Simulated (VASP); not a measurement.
OSZICAR of a VASP run on HfS$_{2}$ (1T layered):

OSZICAR:
```
       N       E                     dE             d eps       ncg     rms          rms(c)
DAV:   1     0.936797595481E+02    0.93680E+02   -0.10499E+04   744   0.120E+03
DAV:   2    -0.186734887244E+02   -0.11235E+03   -0.11014E+03   923   0.250E+02
DAV:   3    -0.247861802498E+02   -0.61127E+01   -0.61029E+01   958   0.530E+01
DAV:   4    -0.248745798192E+02   -0.88400E-01   -0.88347E-01   979   0.737E+00
DAV:   5    -0.248768407761E+02   -0.22610E-02   -0.22608E-02   986   0.108E+00    0.457E+01
DAV:   6    -0.230074182567E+02    0.18694E+01   -0.64203E+00   860   0.123E+01    0.353E+01
DAV:   7    -0.229551538968E+02    0.52264E-01   -0.16994E+00   962   0.816E+00    0.409E+00
DAV:   8    -0.229055399802E+02    0.49614E-01   -0.26482E-01   811   0.315E+00    0.166E+00
DAV:   9    -0.229028676080E+02    0.26724E-02   -0.27568E-02  1027   0.109E+00    0.829E-01
DAV:  10    -0.229029312264E+02   -0.63618E-04   -0.30189E-03   958   0.315E-01    0.267E-01
DAV:  11    -0.229030253660E+02   -0.94140E-04   -0.41876E-04   971   0.130E-01    0.318E-01
DAV:  12    -0.229030089866E+02    0.16379E-04   -0.90665E-05  1002   0.528E-02    0.540E-02
DAV:  13    -0.229030133436E+02   -0.43570E-05   -0.92426E-06   902   0.217E-02    0.198E-02
DAV:  14    -0.229030138943E+02   -0.55075E-06   -0.12536E-06  1007   0.858E-03    0.473E-03
DAV:  15    -0.229030139842E+02   -0.89875E-07   -0.22585E-07   814   0.338E-03
   1 F= -.22903014E+02 E0= -.22903014E+02  d E =-.388085E-11
```

Question: Which electronic solver shows in the log?

Answer: It is blocked Davidson (ALGO = Normal, or the opening steps of other solvers). The INCAR had ALGO = Normal.

Question: Can the final energy be trusted as converged?

Answer: The calculation finished and met its thresholds. It stopped with EDIFF = 1E-7, NELM = 100 (PBE GGA, plane waves, VASP's PBE PAW potentials (set 64)). Without a dispersion term in the relaxation, distances and binding between the weakly bound layers, chains or molecules are unreliable, and so is what depends on them.

The compound is HfS2 in the 1T layered structure. This cell was strained or had an atom moved on purpose.
